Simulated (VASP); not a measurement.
A convergence study with VASP on P (atoms displaced from the space group 64 structure): a few settings are varied, all else stays as given below, so the limit is that of these other settings. The cell's lengths are 1 % over those of the tabulated start and one atom is moved, so it is off equilibrium.

```
CELL_PARAMETERS angstrom
      1.67155    -5.29240     0.00000
      1.67155     5.29240     0.00000
      0.00000     0.00000     4.42380
ATOMIC_POSITIONS crystal
  P  0.10170 0.89830 0.91940
  P  0.39830 0.60170 0.41940
  P  0.60170 0.39830 0.58060
  P  0.91643 0.11983 0.08060
```

All values below come from PBE GGA, VASP's PBE PAW potentials (set 64) (plane waves; VASP 6.6.1). The last row used: 550 eV cut-off, 6×6×4 Γ-centred mesh, Gaussian smearing of 0.050 eV, potentials P.

```csv
setting,E (eV/atom),pressure (GPa),largest force (eV/Å),electronic steps
"ALGO = Normal, EDIFF = 1E-2",-5.3617,-0.38,0.642,8
"ALGO = Normal, EDIFF = 1E-3",-5.3617,-0.37,0.640,8
"ALGO = Normal, EDIFF = 1E-4",-5.3617,-0.36,0.638,9
"ALGO = Normal, EDIFF = 1E-5",-5.3617,-0.30,0.638,11
"ALGO = Normal, EDIFF = 1E-6",-5.3617,-0.30,0.638,12
"ALGO = Normal, EDIFF = 1E-7",-5.3617,-0.30,0.638,13
"ALGO = Normal, EDIFF = 1E-8",-5.3617,-0.31,0.638,16
"ALGO = Normal, EDIFF = 1E-9",-5.3617,-0.31,0.638,16
"ALGO = Fast, EDIFF = 1E-2",-5.3616,-0.13,0.634,8
"ALGO = Fast, EDIFF = 1E-3",-5.3617,-0.33,0.635,9
"ALGO = Fast, EDIFF = 1E-4",-5.3617,-0.27,0.637,10
"ALGO = Fast, EDIFF = 1E-5",-5.3617,-0.30,0.637,12
"ALGO = Fast, EDIFF = 1E-6",-5.3617,-0.31,0.638,14
"ALGO = Fast, EDIFF = 1E-7",-5.3617,-0.31,0.638,15
"ALGO = Fast, EDIFF = 1E-8",-5.3617,-0.31,0.638,17
"ALGO = Fast, EDIFF = 1E-9",-5.3617,-0.30,0.638,21
"ALGO = All, EDIFF = 1E-2",-5.3613,-0.30,0.632,8
"ALGO = All, EDIFF = 1E-3",-5.3617,-0.31,0.636,10
"ALGO = All, EDIFF = 1E-4",-5.3617,-0.30,0.639,11
"ALGO = All, EDIFF = 1E-5",-5.3617,-0.31,0.637,12
"ALGO = All, EDIFF = 1E-6",-5.3617,-0.31,0.638,14
"ALGO = All, EDIFF = 1E-7",-5.3617,-0.30,0.638,16
"ALGO = All, EDIFF = 1E-8",-5.3617,-0.30,0.638,18
"ALGO = All, EDIFF = 1E-9",-5.3617,-0.30,0.638,19
```

Left out are rungs that failed or repeat a setting and relaxations that didn't move; long series are thinned to 24 rows.

The compound is P in the black structure. The cell was not relaxed at this level, it is distorted from the ideal structure.
